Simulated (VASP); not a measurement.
Calculation: PBE GGA with D3 dispersion (Becke-Johnson damping), VASP's PBE PAW potentials (set 64) (plane waves; VASP).

The input files of a VASP run:

File KPOINTS:
```
Regular mesh
0
G
  5 5 1
```

POSCAR:
```
MoSe2 slab of MoSe2/Ti
1
    5.6984470000     0.0000000000     0.0000000000
   -2.8492240000     4.9350000000     0.0000000000
    0.0000000000     0.0000000000    18.3359400000
Mo Se
3 6
Direct
  0.3333330000   0.0000000000   0.5000000000
  0.6666670000   0.6666670000   0.5000000000
  0.0000000000   0.3333330000   0.5000000000
  0.3333330000   0.3333330000   0.5911616739
  0.3333330000   0.3333330000   0.4088383261
  0.6666670000   0.0000000000   0.5911616739
  0.6666670000   1.0000000000   0.4088383261
  0.0000000000   0.6666670000   0.5911616739
  0.0000000000   0.6666670000   0.4088383261
```

### INCAR
```
# general
SYSTEM  = MoSe2 slab of MoSe2/Ti
PREC    = Normal
ENCUT   = 350
LREAL   = Auto
LASPH   = T
SYMPREC = 1E-4

# electronic loop
EDIFF   = 1E-6
NELM    = 100
NELMIN  = 4
ALGO    = Normal
LMAXMIX = 4

# smearing
ISMEAR  = 0
SIGMA   = 0.05

# functional
GGA     = PE
IVDW    = 12

# output
LWAVE   = F
LCHARG  = F
LORBIT  = 11
LVHAR   = T

# other
LDIPOL  = T
IDIPOL  = 3
DIPOL   = 0.5 0.5 0.5
```

POTCAR, in this order: Mo Se (PBE.64 set). Program: vasp_std. Read from the step before: WAVECAR.

What VASP printed:

File OSZICAR:
```
       N       E                     dE             d eps       ncg     rms          rms(c)
DAV:   1    -0.598942102392E+02   -0.59894E+02   -0.10984E-03   440   0.117E-01    0.701E-02
DAV:   2    -0.598941482126E+02    0.62027E-04   -0.23967E-03   440   0.175E-01    0.597E-02
DAV:   3    -0.598940838075E+02    0.64405E-04   -0.38791E-04   480   0.744E-02    0.968E-03
DAV:   4    -0.598940838984E+02   -0.90897E-07   -0.10156E-05   384   0.139E-02    0.317E-03
DAV:   5    -0.598940837362E+02    0.16218E-06   -0.29705E-06   352   0.583E-03
   1 F= -.63013822E+02 E0= -.63013822E+02  d E =-.181679E-14
```

File OUTCAR:
```
------------------------ aborting loop because EDIFF is reached ----------------------------------------
 Edisp (eV)   -3.11974
  FORCE on cell =-STRESS in cart. coord.  units (eV):
  Direction    XX          YY          ZZ          XY          YZ          ZX
  --------------------------------------------------------------------------------------
  Total      -0.90207    -0.90207    -0.21694     0.00000    -0.00000     0.00000
  in kB      -2.80288    -2.80288    -0.67407     0.00000    -0.00000     0.00000
  external pressure =       -2.09 kB  Pullay stress =        0.00 kB
  volume of cell :      515.64
      direct lattice vectors                 reciprocal lattice vectors
     5.698447000  0.000000000  0.000000000     0.175486409  0.101317140  0.000000000
    -2.849224000  4.935000000  0.000000000     0.000000000  0.202634245  0.000000000
     0.000000000  0.000000000 18.335940000     0.000000000  0.000000000  0.054537700
 POSITION                                       TOTAL-FORCE (eV/Angst)
 -----------------------------------------------------------------------------------
      1.89948      0.00000      9.16797         0.000000     -0.000000      0.000000
      1.89948      3.29000      9.16797        -0.000000     -0.000000      0.000000
     -0.94974      1.64500      9.16797         0.000000      0.000000      0.000000
      0.94974      1.64500     10.83950        -0.000000     -0.000000      0.002561
      0.94974      1.64500      7.49644        -0.000000      0.000000     -0.002561
      3.79897      0.00000     10.83950         0.000000     -0.000000      0.002561
      3.79897      0.00000      7.49644        -0.000000     -0.000000     -0.002561
     -1.89948      3.29000     10.83950        -0.000000     -0.000000      0.002561
     -1.89948      3.29000      7.49644         0.000000     -0.000000     -0.002561
 -----------------------------------------------------------------------------------
    total drift:                                0.000016      0.000027     -0.000001
  FREE ENERGIE OF THE ION-ELECTRON SYSTEM (eV)
  ---------------------------------------------------
  free  energy   TOTEN  =       -63.0138222328 eV

  energy  without entropy=      -63.0138222328  energy(sigma->0) =      -63.01382223

 total charge

# of ion       s       p       d       tot
------------------------------------------
    1        0.390   0.527   4.381   5.297
    2        0.390   0.527   4.381   5.297
    3        0.390   0.527   4.381   5.297
    4        1.479   2.325   0.061   3.865
    5        1.479   2.325   0.061   3.865
    6        1.479   2.325   0.061   3.865
    7        1.479   2.325   0.061   3.865
    8        1.479   2.325   0.061   3.865
    9        1.479   2.325   0.061   3.865
--------------------------------------------------
tot         10.041  15.531  13.509  39.081
```
(Selected blocks of OUTCAR.)

The cell is a thin slab with vacuum, built from MoSe2 (2H layered).
